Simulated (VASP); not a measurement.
Output of a VASP run:

OSZICAR:
```
       N       E                     dE             d eps       ncg     rms          rms(c)
DAV:   1     0.169818482509E+03    0.16982E+03   -0.11632E+04   952   0.131E+03
DAV:   2     0.959684780392E+01   -0.16022E+03   -0.15749E+03  1175   0.278E+02
DAV:   3     0.557494088464E+00   -0.90394E+01   -0.90252E+01  1103   0.680E+01
DAV:   4     0.416806274017E+00   -0.14069E+00   -0.14067E+00  1449   0.788E+00
DAV:   5     0.416211538973E+00   -0.59474E-03   -0.59473E-03  1257   0.493E-01    0.618E+00
DAV:   6     0.744151695383E+00    0.32794E+00   -0.76264E-01  1016   0.906E+00    0.519E+00
DAV:   7     0.768118733229E+00    0.23967E-01   -0.22148E-01  1111   0.303E+00    0.218E+00
DAV:   8     0.768370705468E+00    0.25197E-03   -0.26620E-02  1097   0.195E+00    0.358E-01
DAV:   9     0.768484018338E+00    0.11331E-03   -0.30213E-03  1198   0.629E-01    0.115E-01
DAV:  10     0.768455727933E+00   -0.28290E-04   -0.33112E-04  1078   0.194E-01    0.356E-02
DAV:  11     0.768443218724E+00   -0.12509E-04   -0.28345E-05  1170   0.477E-02    0.156E-02
DAV:  12     0.768443011870E+00   -0.20685E-06   -0.19169E-06  1284   0.111E-02    0.100E-02
DAV:  13     0.768443331061E+00    0.31919E-06   -0.11977E-06  1145   0.982E-03    0.110E-03
DAV:  14     0.768443358851E+00    0.27789E-07   -0.10259E-07   683   0.348E-03
   1 F= 0.76844336E+00 E0= 0.76844336E+00  d E =0.000000E+00
```

**OUTCAR**
```
------------------------ aborting loop because EDIFF is reached ----------------------------------------
  FORCE on cell =-STRESS in cart. coord.  units (eV):
  Direction    XX          YY          ZZ          XY          YZ          ZX
  --------------------------------------------------------------------------------------
  Total       -0.0169781     -0.0169781     -0.0613600      0.0000000     -0.0000000      0.0000000
  in kB       -0.2493592     -0.2493592     -0.9012006      0.0000000     -0.0000000      0.0000000
  external PRESSURE =      -0.4666397 kB  Pullay stress =       0.0000000 kB
  volume of cell :      109.09
      direct lattice vectors                 reciprocal lattice vectors
     2.134560876 -3.697168184  0.000000000     0.234240216 -0.135238641  0.000000000
     2.134560876  3.697168184  0.000000000     0.234240216  0.135238641  0.000000000
     0.000000000  0.000000000  6.911409233     0.000000000  0.000000000  0.144688292
  FREE ENERGIE OF THE ION-ELECTRON SYSTEM (eV)
  ---------------------------------------------------
  free  energy   TOTEN  =         0.7684433589 eV

  energy  without entropy=        0.7684433589  energy(sigma->0) =        0.76844336

 total charge

# of ion       s       p       d       tot
------------------------------------------
    1        0.391   0.234   9.573  10.198
    2        1.519   2.754   0.014   4.287
    3        1.519   2.754   0.014   4.287
--------------------------------------------------
tot          3.430   5.741   9.601  18.772

 Electric field gradients after diagonalization (V/A^2)
 (convention: |V_zz| > |V_xx| > |V_yy|)
----------------------------------------------------------------------
 ion       V_xx      V_yy      V_zz     asymmetry (V_yy - V_xx)/ V_zz
----------------------------------------------------------------------
   1      -0.518    -0.517     1.035       0.000
   2      23.149    23.149   -46.299       0.000
   3      23.149    23.149   -46.299       0.000
```
(Selected blocks of OUTCAR.)

### POSCAR
```
CdI2
1
    2.1345608763    -3.6971681835     0.0000000000
    2.1345608763     3.6971681835     0.0000000000
    0.0000000000     0.0000000000     6.9114092328
Cd I
1 2
Direct
  0.0000000000   0.0000000000   0.0000000000
  0.3333330000   0.6666670000   0.2506995738
  0.6666670000   0.3333330000   0.7493004262
```

Problem. Reconstruct the remaining input files.

Solution. One answer among several that fit: the input of the run itself, rev-vdW-DF2, plane waves, VASP's PBE PAW potentials (set 64).

KPOINTS:
```
kpoints
0
G
  7 7 4
0 0 0
```

INCAR:
```
! general
SYSTEM    =  CdI2
PREC      =  Accurate
ENCUT     =  520
LREAL     =  F   ! projection in real space or not
LASPH     =  T   ! aspherical one-centre terms

! electronic loop
EDIFF     =  1E-7   ! SCF stop (eV)
NELM      =  100
ALGO      =  Normal   ! blocked Davidson
LMAXMIX   =  4

! smearing
ISMEAR    =  -5   ! tetrahedra, Bloechl

! functional
GGA       =  MK
LUSE_VDW  =  T
AGGAC     =  0.0
PARAM1    =  0.1234568
PARAM2    =  0.7114
ZAB_VDW   =  -1.8867

! ions
ISIF      =  2

! output
LWAVE     =  F
LCHARG    =  T
LORBIT    =  11
NEDOS     =  601

! other
LEFG      =  T
```

POTCAR, in this order: Cd I (PBE.64 set). Program: vasp_std.

The compound is CdI2 in the 1T layered structure. It was relaxed first.
